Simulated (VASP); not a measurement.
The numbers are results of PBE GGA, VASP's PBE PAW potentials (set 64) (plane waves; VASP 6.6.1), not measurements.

The input files of a VASP run:

### POSCAR
```
CoSn
1
    5.2129900000     0.0000000000     0.0000000000
   -2.6064950000     4.5145820000     0.0000000000
    0.0000000000     0.0000000000     4.1612080000
Co Sn
3 3
Direct
  0.0000000000   0.5000000000   0.0000000000
  0.5000000000   0.0000000000   0.0000000000
  0.5000000000   0.5000000000   0.0000000000
  0.6666670000   0.3333330000   0.5000000000
  0.3333330000   0.6666670000   0.5000000000
  0.0000000000   0.0000000000   0.0000000000
```

### KPOINTS
```
Automatic mesh
0
Gamma
5 5 6
0 0 0
```

INCAR:
```
SYSTEM = CoSn
PREC = Accurate; ENCUT = 300; LREAL = .False.
LASPH = .True.
EDIFF = 1E-6; NELM = 100; ALGO = Normal
LMAXMIX = 4
ISMEAR = -1; SIGMA = 0.1
GGA = PE
ISIF = 2
LWAVE = .False.; LCHARG = .False.
```

POTCAR, in this order: Co Sn_d (PBE.64 set). Program: vasp_std.

What VASP printed:

OSZICAR:
```
       N       E                     dE             d eps       ncg     rms          rms(c)
DAV:   1     0.573326988420E+03    0.57333E+03   -0.22979E+04  1688   0.193E+03
DAV:   2     0.458882733093E+02   -0.52744E+03   -0.51570E+03  1640   0.516E+02
DAV:   3    -0.323865279773E+02   -0.78275E+02   -0.76735E+02  1715   0.196E+02
DAV:   4    -0.356246049350E+02   -0.32381E+01   -0.32137E+01  1912   0.456E+01
DAV:   5    -0.357197072618E+02   -0.95102E-01   -0.95059E-01  2247   0.689E+00    0.148E+01
DAV:   6    -0.369183337838E+02   -0.11986E+01   -0.31181E+01  1902   0.496E+01    0.144E+01
DAV:   7    -0.334365130524E+02    0.34818E+01   -0.16640E+01  1883   0.381E+01    0.550E+00
DAV:   8    -0.332288656380E+02    0.20765E+00   -0.15591E+00  1791   0.882E+00    0.144E+00
DAV:   9    -0.332059953538E+02    0.22870E-01   -0.17115E-01  1988   0.455E+00    0.514E-01
DAV:  10    -0.332051540544E+02    0.84130E-03   -0.14499E-02  1860   0.104E+00    0.328E-01
DAV:  11    -0.332041624055E+02    0.99165E-03   -0.19849E-03  2230   0.454E-01    0.770E-02
DAV:  12    -0.332042076737E+02   -0.45268E-04   -0.26798E-04  1964   0.120E-01    0.224E-02
DAV:  13    -0.332042114551E+02   -0.37814E-05   -0.29921E-05  2021   0.573E-02    0.875E-03
DAV:  14    -0.332042119126E+02   -0.45754E-06   -0.32056E-06  1492   0.157E-02
   1 F= -.33204212E+02 E0= -.33127167E+02  d E =-.154089E+00
```

### OUTCAR
```
------------------------ aborting loop because EDIFF is reached ----------------------------------------
  FORCE on cell =-STRESS in cart. coord.  units (eV):
  Direction    XX          YY          ZZ          XY          YZ          ZX
  --------------------------------------------------------------------------------------
  Total        3.8235584      3.8235588      4.6180177      0.0000000      0.0000000     -0.0000000
  in kB       62.5539077     62.5539141     75.5513653      0.0000000      0.0000000     -0.0000000
  external PRESSURE =      66.8863957 kB  Pullay stress =       0.0000000 kB
  volume of cell :       97.93
      direct lattice vectors                 reciprocal lattice vectors
     5.212990000  0.000000000  0.000000000     0.191828490  0.110752225  0.000000000
    -2.606495000  4.514582000  0.000000000     0.000000000  0.221504449  0.000000000
     0.000000000  0.000000000  4.161208000     0.000000000  0.000000000  0.240314832
 POSITION                                       TOTAL-FORCE (eV/Angst)
 -----------------------------------------------------------------------------------
     -1.30325      2.25729      0.00000         0.000000      0.000000      0.000000
      2.60649      0.00000      0.00000         0.000000      0.000000      0.000000
      1.30325      2.25729      0.00000         0.000000      0.000000      0.000000
      2.60650      1.50486      2.08060         0.000000      0.000000      0.000000
     -0.00000      3.00972      2.08060        -0.000000      0.000000      0.000000
      0.00000      0.00000      0.00000         0.000000      0.000000      0.000000
 -----------------------------------------------------------------------------------
    total drift:                                0.000000      0.000000      0.000000
  FREE ENERGIE OF THE ION-ELECTRON SYSTEM (eV)
  ---------------------------------------------------
  free  energy   TOTEN  =       -33.2042119126 eV

  energy  without entropy=      -33.0501225014  energy(sigma->0) =      -33.12716721
```
(Selected blocks of OUTCAR.)

**OUTCAR**
```
 val. band max:       10.4353734592   @ k =   0.2000   0.2000   0.3333

 cond. band min:      10.4986566780   @ k =   0.2000  -0.0000   0.3333


 Fermi energy:        10.4536714589

 k-point     1 :       0.0000    0.0000    0.0000
  band No.  band energies     occupation
      1     -11.0662      2.00000
      2     -10.9518      2.00000
      3     -10.9518      2.00000
      4     -10.9360      2.00000
      5     -10.9359      2.00000
      6     -10.8466      2.00000
      7     -10.8286      2.00000
      8     -10.8286      2.00000
      9     -10.8032      2.00000
     10     -10.8032      2.00000
     11     -10.7932      2.00000
     12     -10.7932      2.00000
     13     -10.7288      2.00000
     14     -10.7288      2.00000
     15     -10.6723      2.00000
     16      -1.1938      2.00000
     17       3.5963      2.00000
     18       5.2310      2.00000
     19       6.2420      2.00000
     20       6.2421      2.00000
     21       6.9194      2.00000
     22       7.3247      2.00000
     23       7.7246      2.00000
     24       7.7246      2.00000
     25       7.8334      2.00000
     26       8.3353      2.00000
     27       8.3353      2.00000
     28       8.7623      2.00000
     29       8.7624      2.00000
     30       9.9317      1.98924
     31       9.9318      1.98923
     32       9.9401      1.98831
     33      10.0006      1.97868
     34      10.0007      1.97867
     35      10.9333      0.01638
     36      11.1070      0.00290
     37      11.8659      0.00000
     38      11.8660      0.00000
     39      13.4719      0.00000
     40      14.2002      0.00000
     41      15.7449      0.00000

 k-point     2 :       0.2000   -0.0000    0.0000
  band No.  band energies     occupation
      1     -11.0626      2.00000
      2     -10.9656      2.00000
      3     -10.9564      2.00000
      4     -10.9560      2.00000
      5     -10.9517      2.00000
      6     -10.8636      2.00000
      7     -10.8241      2.00000
...
```

At this cut-off the stress carries a Pulay error, which pulls relaxed volumes low. Unless said otherwise, spin-orbit coupling is left out, though it shifts the bands of the heavy elements here.

The structure comes from a computed database's CoSn entry; how it stands against other phases isn't given here. The cell was not relaxed at this level. The run is not spin-polarised, so no magnetic state was tried. The electron count is odd and the run is not spin-polarised, which forces a metal.
